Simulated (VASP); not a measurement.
Consider the following.

```
CELL_PARAMETERS angstrom
      0.00000     2.72382     2.72382
      2.72382     0.00000     2.72382
      2.72382     2.72382     0.00000
ATOMIC_POSITIONS crystal
  Mg 0.00000 0.00000 0.00000
  Se 0.50000 0.50000 0.50000
```

Calculation: PBEsol GGA, VASP's PBE PAW potentials (set 64) (plane waves; VASP). Settings: 480 eV cut-off, 10×10×10 Γ-centred mesh, Gaussian smearing of 0.050 eV, potentials Mg Se.

Each row applies one change to this cell, which was relaxed at other settings and keeps the small stress of the first row; at a fixed cut-off the stress holds a Pulay part, so it need not integrate to ΔE exactly. Stress is in GPa, positive when the cell is compressed; gaps are those on the k-mesh, and 0.00 means metallic.

| change | ΔE (meV/atom) | σxx | σyy | σzz | largest shear component, with its sign (GPa) | largest force (eV/Å) | gap (eV) |
|---|---|---|---|---|---|---|---|
| none | 0.0 | 0.01 | 0.01 | 0.01 | 0.00 | 0.000 | 1.77 |
| shear strain γ_xy = +0.5 % | 0.1 | 0.02 | 0.02 | 0.01 | -0.22 | 0.000 | 1.74 |
| shear strain γ_xy = -0.5 % | 0.1 | 0.02 | 0.02 | 0.01 | 0.22 | 0.000 | 1.74 |
| shear strain γ_xy = +1.0 % | 0.3 | 0.02 | 0.02 | 0.01 | -0.43 | 0.000 | 1.71 |
| shear strain γ_xy = -1.0 % | 0.3 | 0.02 | 0.02 | 0.01 | 0.43 | 0.000 | 1.71 |
| shear strain γ_xy = +1.5 % | 0.6 | 0.02 | 0.02 | 0.01 | -0.65 | 0.000 | 1.69 |
| shear strain γ_xy = -1.5 % | 0.6 | 0.02 | 0.02 | 0.01 | 0.65 | 0.000 | 1.69 |
| shear strain γ_xy = +2.0 % | 1.1 | 0.03 | 0.03 | 0.00 | -0.86 | 0.000 | 1.66 |
| shear strain γ_xy = -2.0 % | 1.1 | 0.03 | 0.03 | 0.00 | 0.86 | 0.000 | 1.66 |
| shear strain γ_xy = +2.5 % | 1.7 | 0.04 | 0.04 | 0.00 | -1.08 | 0.000 | 1.62 |
| shear strain γ_xy = -2.5 % | 1.7 | 0.04 | 0.04 | 0.00 | 1.08 | 0.000 | 1.62 |
| shear strain γ_xy = +3.0 % | 2.5 | 0.05 | 0.05 | -0.01 | -1.30 | 0.000 | 1.59 |
| shear strain γ_xy = -3.0 % | 2.5 | 0.05 | 0.05 | -0.01 | 1.30 | 0.000 | 1.59 |

Failed runs are left out, and for metals the shear rows, which the mesh's noise covers.

The compound is MgSe in the rock salt structure.
